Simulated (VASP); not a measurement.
The system is ZnHg2.

```
CELL_PARAMETERS angstrom
3.64524 0.00000 0.00000
1.81069 3.16403 0.00000
0.60918 0.44516 5.82602
ATOMIC_POSITIONS crystal
Zn 0.50000 0.50000 0.00000
Hg 0.81185 0.80004 0.23307
Hg 0.18815 0.19996 0.76693
```

The cell was built by a generator and needn't be a form met in nature.

```yaml
Program: VASP 6.6.1
Task: relaxation of the atoms
Functional: RPBE
Potentials_or_basis: VASP PAW PBE potentials, release 64 (Zn, Hg)
Cutoff: 520 eV
k_mesh: 8 × 8 × 5
Occupations: methfessel-paxton, width 0.2 eV
Spin: no spin polarisation
```

At the start: pressure 17.3 GPa; volume 22.40 Å³/atom.

Question: Where does the relaxation end?

Answer: Over 23 steps the energy falls by 411.7 meV/atom; space group P-1 (No. 2, to 0.05 Å).

Step by step:
| step | energy change (eV) | largest force (eV/Å) | pressure (GPa) |
| --- | --- | --- | --- |
| 1 | 0.0000 | 2.7041 | 17.30 |
| 2 | -0.6090 | 1.9615 | 11.64 |
| 3 | -1.1950 | 0.5672 | 6.19 |
| 4 | -1.2175 | 0.2247 | 6.02 |
| 5 | -1.2211 | 0.1475 | 5.91 |
| 6 | -1.2206 | 0.1758 | 5.97 |
| 7 | -1.2241 | 0.1195 | 5.87 |
| 8 | -1.2266 | 0.1189 | 5.84 |
| 9 | -1.2291 | 0.0814 | 5.80 |
| 10 | -1.2306 | 0.0657 | 5.78 |
| 11 | -1.2317 | 0.0932 | 5.83 |
| 12 | -1.2336 | 0.0602 | 5.77 |
| 13 | -1.2345 | 0.0430 | 5.75 |
| 14 | -1.2340 | 0.0796 | 5.74 |
| 15 | -1.2347 | 0.0450 | 5.78 |
| 16 | -1.2346 | 0.0500 | 5.66 |
| 17 | -1.2347 | 0.0458 | 5.72 |
| 18 | -1.2347 | 0.0476 | 5.74 |
| 19 | -1.2350 | 0.0154 | 5.68 |
| 20 | -1.2350 | 0.0109 | 5.69 |
| 21 | -1.2350 | 0.0108 | 5.73 |
| 22 | -1.2350 | 0.0104 | 5.72 |
| 23 | -1.2350 | 0.0051 | 5.68 |

Final structure:
```cif
data_structure
_symmetry_space_group_name_H-M 'P 1'
_symmetry_Int_Tables_number 1
_cell_length_a 3.6452
_cell_length_b 3.6455
_cell_length_c 5.8747
_cell_angle_alpha 83.265
_cell_angle_beta 84.048
_cell_angle_gamma 60.219
_cell_volume 67.20
loop_
_atom_site_label
_atom_site_type_symbol
_atom_site_fract_x
_atom_site_fract_y
_atom_site_fract_z
_atom_site_occupancy
Zn1 Zn 0.50000 0.50000 0.00000 1
Hg1 Hg 0.81601 0.81541 0.30836 1
Hg2 Hg 0.18399 0.18459 0.69164 1
```

Caveat: the PAW data sets were made with another functional, which shifts forces and pressure a little.

Timing: the RPBE relaxation behind this (3 atoms in its input) took 18 min of wall time on one MPI rank of Intel Xeon 6975P-C (Granite Rapids). Launch command: `mpirun -np 1 vasp_std > vasp.out`. The host was shared with other jobs, which can slow a run.
